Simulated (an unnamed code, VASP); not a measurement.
**Two plane-wave programs on GaB4**

INCAR

```
SYSTEM = GaB4
PREC = Accurate ; ENCUT = 520
EDIFF = 1E-6 ; ISMEAR = 0
SIGMA = 0.1 ; LREAL = .False.
LASPH = .True. ; NELM = 100
ALGO = Fast ; ISIF = 2
LWAVE = .False. ; LCHARG = .False.
LDIPOL = .True. ; IDIPOL = 3
DIPOL = 0.5 0.5 0.500 ; GGA = PE
NBANDS = 20
```

KPOINTS

```
regular mesh
0
Gamma
  6 6 1
  0 0 0
```

Contents of POSCAR:

```
GaB4
1.0
    3.0034426200      0.0000000000      0.0000000000
   -1.5017213100      2.6010576100      0.0000000000
    0.0000000000      0.0000000000     18.0000000000
Ga B
1 4
Direct
    0.0000000000      0.0000000000      0.5000000000
    0.3333333300      0.6666666700      0.4138797800
    0.6666666700      0.3333333300      0.4138797800
    0.3333333300      0.6666666700      0.5861202200
    0.6666666700      0.3333333300      0.5861202200
```

Input for the unnamed code:

```yaml
crystal:
  lattice:
    - [3.00344262, 0.0, 0.0]
    - [-1.50172131, 2.60105761, 0.0]
    - [0.0, 0.0, 18.0]
  atoms:
    - { symbol: Ga, position: [0.0, 0.0, 0.5] }
    - { symbol: B, position: [0.33333333, 0.66666667, 0.41387978] }
    - { symbol: B, position: [0.66666667, 0.33333333, 0.41387978] }
    - { symbol: B, position: [0.33333333, 0.66666667, 0.58612022] }
    - { symbol: B, position: [0.66666667, 0.33333333, 0.58612022] }
  periodic: [true, true, false]
basis:
  ecutwfc: 420
kpoints:
  mp_grid: { grid: [6, 6, 1] }
hamiltonian:
  xc: pbe
scf:
  occupations: { method: gaussian, width: 0.1 }
  lower_state_search: "off"
output:
  forces: true
  stress: true
  eigenvalues: true
```

Change from the starting cell: species swapped into a sheet of the MB2-sandwich type.

Alike in both runs: task single point; functional PBE; k mesh 6 × 6 × 1; occupations gaussian, width 0.1 eV; no spin polarisation.

```csv
,VASP,unnamed code
version,VASP 6.6.1,unnamed code
potentials or method,"VASP PAW PBE potentials, release 64 (Ga_d, B)","scalar-relativistic, plane waves, PAW"
plane-wave cutoff (eV),520,420
valence electrons in the cell,25,25
```

The unnamed code gave:

* gap on the k mesh at the Fermi level (eV): none
* rms of the force components (eV/Å): 0.264

Problem. What did VASP give for the same quantities?

Solution. gap on the k mesh at the Fermi level (eV): none; rms of the force components (eV/Å): 0.270.

Atom by atom the forces differ by 0.006 eV/Å (rms over components). A gap of «none» marks a metal or a gap that the smearing closes. The unnamed code warned: «slab_cell_height_set».

Caveats: the k mesh is coarse (spacing up to 0.40 Å⁻¹), so the values aren't converged.

How long it took:

|  | unnamed code | VASP |
| --- | --- | --- |
| wall time | 3.4 s | not given |
| run on | 1 thread | 1 core |
| processor | AMD EPYC 7R43 (Zen 3) | Intel Xeon 6975P-C (Granite Rapids) |
| launch command | `dft run input.yaml --threads 1 --pin off --max-ram 2048MiB --backend cpu --events-out ev --progress --plain --runs-dir out` | `mpirun -np 1 vasp_std > vasp.out` |

Each time is that of a single run on a shared host, so it is rough. A run may also have computed things that aren't shown. The unnamed code was a development build. These times show the scale of the cost.
